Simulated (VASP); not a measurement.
Write the native input for VASP 6.6.1 that does the following.

- Task: single point
- Functional: PBE
- Dispersion: D3(BJ)
- Potentials or basis: VASP PAW PBE potentials, release 64 (Nb_sv, C, Cl)
- Cutoff: 520 eV
- k mesh: 12 × 12 × 1
- Occupations: gaussian, width 0.1 eV
- Spin: no spin polarisation
- Dipole correction: yes
- Further INCAR settings: ALGO = Fast; EDIFF = 1e-06; NBANDS = 30

The structure of Nb2CCl2 lies in POSCAR:

```
Nb2CCl2
1.0
    3.2938862312      0.0000000000      0.0000000000
   -1.6469431156      2.8525891534      0.0000000000
    0.0000000000      0.0000000000     35.8890763664
Nb C Cl
2 1 2
Direct
    0.3333333333      0.6666666667      0.5037617320
    0.6666666667      0.3333333333      0.4436017402
    0.0000000000      0.0000000000      0.4736817361
    0.6666666667      0.3333333333      0.5538864795
    0.3333333333      0.6666666667      0.3934769927
```

The cell was built by a generator and needn't be a form met in nature.

One way to write it, as run:

INCAR

```
SYSTEM = Nb2CCl2
ALGO = Fast
DIPOL = 0.5 0.5 0.474
EDIFF = 1E-6
ENCUT = 520
GGA = PE
IDIPOL = 3
ISIF = 2
ISMEAR = 0
IVDW = 12
LASPH = .TRUE.
LCHARG = .FALSE.
LDIPOL = .TRUE.
LREAL = .FALSE.
LWAVE = .FALSE.
NBANDS = 30
NELM = 60
PREC = Accurate
SIGMA = 0.1
```

KPOINTS

```
k-points
0
G
  12 12 1
  0 0 0
```

Potentials or basis: VASP PAW PBE potentials, release 64 (Nb_sv, C, Cl).

Command:

```bash
$ cat potpaw_PBE.64/Nb_sv/POTCAR potpaw_PBE.64/C/POTCAR potpaw_PBE.64/Cl/POTCAR > POTCAR
$ mpirun -np 1 vasp_std > vasp.out
```

Results of the run:

The largest force is 0.056 eV/Å, the band gap on the k mesh is none (metal or under the smearing width) and the dispersion energy per atom is -0.335 eV.

It took 15 min on 1 thread of AMD EPYC 7R13 Processor (Zen 3), on a shared host, peak memory 0.46 GiB.
